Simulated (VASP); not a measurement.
Computed with PBE GGA, VASP's PBE PAW potentials (set 64) (plane waves; VASP).

A VASP calculation is set up with these files.

File POSCAR:
```
Pm
1
    3.5223170000     0.0000000000     0.0000000000
   -1.7611590000     3.0504160000     0.0000000000
    0.0000000000     0.0000000000    11.3052700000
Pm
4
Direct
  0.0000000000   0.0000000000   0.0000000000
  0.0000000000   0.0000000000   0.5000000000
  0.3333330000   0.6666670000   0.2500000000
  0.6666670000   0.3333330000   0.7500000000
```

**INCAR**
```
# general
SYSTEM   =  Pm
PREC     =  Accurate
ENCUT    =  300
LREAL    =  .FALSE.   # projection in real space or not
LASPH    =  .TRUE.

# electronic loop
EDIFF    =  1E-6   # SCF stop (eV)
NELM     =  100
ALGO     =  Normal
LMAXMIX  =  6

# smearing
ISMEAR   =  -1
SIGMA    =  0.05   # width (eV)

# functional
GGA      =  PE

# spin
ISPIN    =  2   # spin-polarised

# ions
ISIF     =  2

# output
LWAVE    =  .FALSE.
LCHARG   =  .FALSE.
LORBIT   =  11   # lm-projected
```

**KPOINTS**
```
Automatic mesh
0
Gamma
  10 10 3
```

POTCAR, in this order: Pm (PBE.64 set). Program: vasp_std. The INCAR's line for the spin-polarised start is left out here.

What VASP printed:

File OSZICAR:
```
       N       E                     dE             d eps       ncg     rms          rms(c)
DAV:   1     0.618254661203E+03    0.61825E+03   -0.17188E+04  4936   0.128E+03
DAV:   2     0.851960862180E+02   -0.53306E+03   -0.51695E+03  6088   0.346E+02
DAV:   3    -0.135477498329E+02   -0.98744E+02   -0.93831E+02  6880   0.152E+02
DAV:   4    -0.252800803978E+02   -0.11732E+02   -0.11208E+02  9408   0.533E+01
DAV:   5    -0.271989493982E+02   -0.19189E+01   -0.18665E+01  9472   0.207E+01    0.640E+01
DAV:   6    -0.770532112067E+02   -0.49854E+02   -0.62184E+02  6908   0.100E+02    0.812E+01
DAV:   7    -0.224799114520E+02    0.54573E+02   -0.10670E+02  6300   0.643E+01    0.356E+01
DAV:   8    -0.724560032635E+02   -0.49976E+02   -0.42234E+02  8344   0.125E+02    0.951E+01
DAV:   9    -0.367785979571E+02    0.35677E+02   -0.71717E+01  8624   0.475E+01    0.760E+01
DAV:  10    -0.354392684353E+02    0.13393E+01   -0.15733E+01  9360   0.159E+01    0.613E+01
DAV:  11    -0.349711059042E+02    0.46816E+00   -0.20528E+00  9096   0.625E+00    0.599E+01
DAV:  12    -0.322207182434E+02    0.27504E+01   -0.38014E+00  8072   0.967E+00    0.441E+01
DAV:  13    -0.348303868608E+02   -0.26097E+01   -0.86272E+01  8060   0.344E+01    0.515E+01
DAV:  14    -0.318058394954E+02    0.30245E+01   -0.12573E+01  9224   0.168E+01    0.432E+01
DAV:  15    -0.301316519248E+02    0.16742E+01   -0.67061E+00  8348   0.119E+01    0.224E+01
DAV:  16    -0.304065892921E+02   -0.27494E+00   -0.31834E+00  8956   0.783E+00    0.254E+01
DAV:  17    -0.304355615427E+02   -0.28972E-01   -0.96499E-01  9328   0.325E+00    0.241E+01
DAV:  18    -0.303774298299E+02    0.58132E-01   -0.41031E-01  9184   0.190E+00    0.204E+01
DAV:  19    -0.302678526390E+02    0.10958E+00   -0.55130E-01  8248   0.228E+00    0.119E+01
DAV:  20    -0.303264053161E+02   -0.58553E-01   -0.26656E-01  9484   0.207E+00    0.124E+01
DAV:  21    -0.303514667941E+02   -0.25061E-01   -0.10375E-01  8632   0.823E-01    0.126E+01
DAV:  22    -0.303030306047E+02    0.48436E-01   -0.76874E-02  8608   0.111E+00    0.107E+01
DAV:  23    -0.302727322951E+02    0.30298E-01   -0.34311E-02  8848   0.511E-01    0.107E+01
DAV:  24    -0.304147585637E+02   -0.14203E+00   -0.49225E-01  8384   0.330E+00    0.729E+00
DAV:  25    -0.305080304202E+02   -0.93272E-01   -0.80301E-01  8496   0.342E+00    0.331E+00
DAV:  26    -0.305919205250E+02   -0.83890E-01   -0.18989E-01  9140   0.242E+00    0.269E+00
DAV:  27    -0.306070038023E+02   -0.15083E-01   -0.21837E-01  8280   0.258E+00    0.294E+00
DAV:  28    -0.306490417867E+02   -0.42038E-01   -0.77172E-02  8944   0.151E+00    0.354E+00
DAV:  29    -0.306488275751E+02    0.21421E-03   -0.47047E-02  8864   0.134E+00    0.279E+00
DAV:  30    -0.306482832708E+02    0.54430E-03   -0.36480E-02  8948   0.145E+00    0.197E+00
DAV:  31    -0.306514993813E+02   -0.32161E-02   -0.21986E-02  9392   0.678E-01    0.132E+00
DAV:  32    -0.306623636263E+02   -0.10864E-01   -0.40215E-02  8584   0.739E-01    0.195E+00
DAV:  33    -0.306648021053E+02   -0.24385E-02   -0.35030E-02  8748   0.110E+00    0.164E+00
DAV:  34    -0.306681398702E+02   -0.33378E-02   -0.74197E-03  8548   0.325E-01    0.170E+00
DAV:  35    -0.306667102122E+02    0.14297E-02   -0.59345E-03  8840   0.391E-01    0.144E+00
DAV:  36    -0.306651561833E+02    0.15540E-02   -0.65258E-03  8840   0.445E-01    0.855E-01
DAV:  37    -0.306663033471E+02   -0.11472E-02   -0.27097E-03  9100   0.169E-01    0.813E-01
DAV:  38    -0.306663116814E+02   -0.83344E-05   -0.30267E-03  8376   0.153E-01    0.526E-01
DAV:  39    -0.306664821648E+02   -0.17048E-03   -0.34031E-03  9200   0.211E-01    0.203E-01
DAV:  40    -0.306666671702E+02   -0.18501E-03   -0.14469E-03  9544   0.106E-01    0.162E-01
DAV:  41    -0.306669296563E+02   -0.26249E-03   -0.93851E-04  8720   0.789E-02    0.144E-01
DAV:  42    -0.306670879452E+02   -0.15829E-03   -0.63372E-04  8672   0.746E-02    0.133E-01
DAV:  43    -0.306672424743E+02   -0.15453E-03   -0.59407E-04  8232   0.120E-01    0.112E-01
DAV:  44    -0.306673010308E+02   -0.58557E-04   -0.24500E-04  8016   0.555E-02    0.996E-02
DAV:  45    -0.306673139028E+02   -0.12872E-04   -0.12721E-04  7048   0.271E-02    0.816E-02
DAV:  46    -0.306673297706E+02   -0.15868E-04   -0.16030E-04  6620   0.188E-02    0.579E-02
DAV:  47    -0.306673370943E+02   -0.73237E-05   -0.12053E-04  6600   0.275E-02    0.391E-02
DAV:  48    -0.306673391597E+02   -0.20654E-05   -0.56238E-05  5368   0.130E-02    0.320E-02
DAV:  49    -0.306673409605E+02   -0.18008E-05   -0.43415E-05  4912   0.119E-02    0.125E-02
DAV:  50    -0.306673449419E+02   -0.39814E-05   -0.38715E-05  5220   0.131E-02    0.820E-03
DAV:  51    -0.306673487011E+02   -0.37592E-05   -0.36859E-05  3896   0.122E-02    0.433E-03
DAV:  52    -0.306673509076E+02   -0.22065E-05   -0.26495E-05  3824   0.904E-03    0.315E-03
DAV:  53    -0.306673533012E+02   -0.23936E-05   -0.20746E-05  3512   0.721E-03    0.305E-03
DAV:  54    -0.306673546269E+02   -0.13258E-05   -0.16904E-05  3444   0.637E-03    0.190E-03
DAV:  55    -0.306673557277E+02   -0.11008E-05   -0.12069E-05  3316   0.449E-03    0.239E-03
DAV:  56    -0.306673568747E+02   -0.11470E-05   -0.10429E-05  3248   0.493E-03    0.191E-03
DAV:  57    -0.306673588926E+02   -0.20179E-05   -0.93337E-06  3232   0.437E-03    0.346E-03
DAV:  58    -0.306673595994E+02   -0.70685E-06   -0.74723E-06  3208   0.347E-03
   1 F= -.30667360E+02 E0= -.30590912E+02  d E =-.152896E+00  mag=    20.9944
```

### OUTCAR
```
------------------------ aborting loop because EDIFF is reached ----------------------------------------
  FORCE on cell =-STRESS in cart. coord.  units (eV):
  Direction    XX          YY          ZZ          XY          YZ          ZX
  --------------------------------------------------------------------------------------
  Total        1.2296337      1.2296337      1.9067940     -0.0000002      0.0000000      0.0000000
  in kB       16.2187685     16.2187685     25.1504590     -0.0000027      0.0000000      0.0000000
  external PRESSURE =      19.1959987 kB  Pullay stress =       0.0000000 kB
  volume of cell :      121.47
      direct lattice vectors                 reciprocal lattice vectors
     3.522317000  0.000000000  0.000000000     0.283904032  0.163912116  0.000000000
    -1.761159000  3.050416000  0.000000000     0.000000000  0.327824139  0.000000000
     0.000000000  0.000000000 11.305270000     0.000000000  0.000000000  0.088454323
 POSITION                                       TOTAL-FORCE (eV/Angst)
 -----------------------------------------------------------------------------------
      0.00000      0.00000      0.00000        -0.000000      0.000000      0.000000
      0.00000      0.00000      5.65264        -0.000000      0.000000      0.000000
     -0.00000      2.03361      2.82632         0.000000     -0.000000     -0.000000
      1.76116      1.01680      8.47895        -0.000000      0.000000      0.000000
 -----------------------------------------------------------------------------------
    total drift:                                0.000000     -0.000000      0.000000
  FREE ENERGIE OF THE ION-ELECTRON SYSTEM (eV)
  ---------------------------------------------------
  free  energy   TOTEN  =       -30.6673595994 eV

  energy  without entropy=      -30.5144636409  energy(sigma->0) =      -30.59091162

 total charge

# of ion       s       p       d       f       tot
--------------------------------------------------
    1        2.047   5.515   0.591   4.350  12.503
    2        2.047   5.515   0.591   4.350  12.503
    3        2.046   5.517   0.576   4.368  12.508
    4        2.046   5.517   0.576   4.368  12.508
--------------------------------------------------
tot          8.186  22.064   2.336  17.436  50.022

 magnetization (x)

# of ion       s       p       d       f       tot
--------------------------------------------------
    1       -0.000   0.012   0.248   4.326   4.585
    2       -0.000   0.012   0.248   4.326   4.585
    3       -0.003   0.016   0.210   4.346   4.569
    4       -0.003   0.016   0.210   4.346   4.569
--------------------------------------------------
tot         -0.006   0.056   0.916  17.344  18.310
```
(Selected blocks of OUTCAR.)

At this cut-off the stress carries a Pulay error, which pulls relaxed volumes low. The run has a spin-polarised start.

The structure comes from a computed database's Pm entry; how it stands against other phases isn't given here. The cell was not relaxed at this level: the entry's lattice was scaled by 0.98, which changes its volume by -5.9 %, so the stress is that of a compressed cell. All moments were set parallel (ferromagnetic). VASP warned that the highest band is occupied, so more bands are needed.
